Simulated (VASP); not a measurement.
Computed with PBE GGA with D3 dispersion (zero damping), VASP's PBE PAW potentials (set 64) (plane waves; VASP).

VASP ran on this input.

File KPOINTS:
```
Automatic mesh
0
Gamma
9 9 9
0 0 0
```

**INCAR**
```
ALGO = Normal
EDIFF = 1E-7
ENCUT = 520
GGA = PE
ISIF = 2
ISMEAR = 0
IVDW = 11
LASPH = T
LCHARG = F
LREAL = F
LWAVE = F
NELM = 100
PREC = Accurate
SIGMA = 0.05
SYSTEM = Be2C
```

POSCAR:
```
Be2C
2.9765230
  0.0000000000   0.7071067649   0.7071067649
  0.7071067649   0.0000000000   0.7071067649
  0.7071067649   0.7071067649   0.0000000000
Be C
2 1
Direct
  0.2500000000   0.2500000000   0.2500000000
  0.7500000000   0.7500000000   0.7500000000
  0.0000000000   0.0000000000   0.0000000000
```

POTCAR, in this order: Be C (PBE.64 set). Program: vasp_std.

Problem. Predict the energy per atom (σ→0), dispersion energy, pressure.

Solution. 
energy per atom (σ→0): -6.001 eV/atom
dispersion energy: -0.645 eV
pressure: 14.57 GPa

### OSZICAR
```
...
DAV:   6    -0.174429832153E+02    0.11262E+01   -0.40615E+00   568   0.117E+01    0.235E+00
DAV:   7    -0.173679645153E+02    0.75019E-01   -0.21055E-01   848   0.373E+00    0.134E+00
DAV:   8    -0.173576988763E+02    0.10266E-01   -0.11108E-02   568   0.162E+00    0.137E-01
DAV:   9    -0.173577429871E+02   -0.44111E-04   -0.62076E-05   904   0.773E-02    0.105E-01
DAV:  10    -0.173577776584E+02   -0.34671E-04   -0.98994E-05   608   0.947E-02    0.993E-03
DAV:  11    -0.173577749364E+02    0.27220E-05   -0.22743E-05   624   0.279E-02    0.230E-03
DAV:  12    -0.173577748629E+02    0.73488E-07   -0.65553E-07   680   0.788E-03
   1 F= -.18002301E+02 E0= -.18002301E+02  d E =-.442484E-16
```

The compound is Be2C in the antifluorite structure. This cell is one point of a volume scan, at 0.94 of the reference volume.
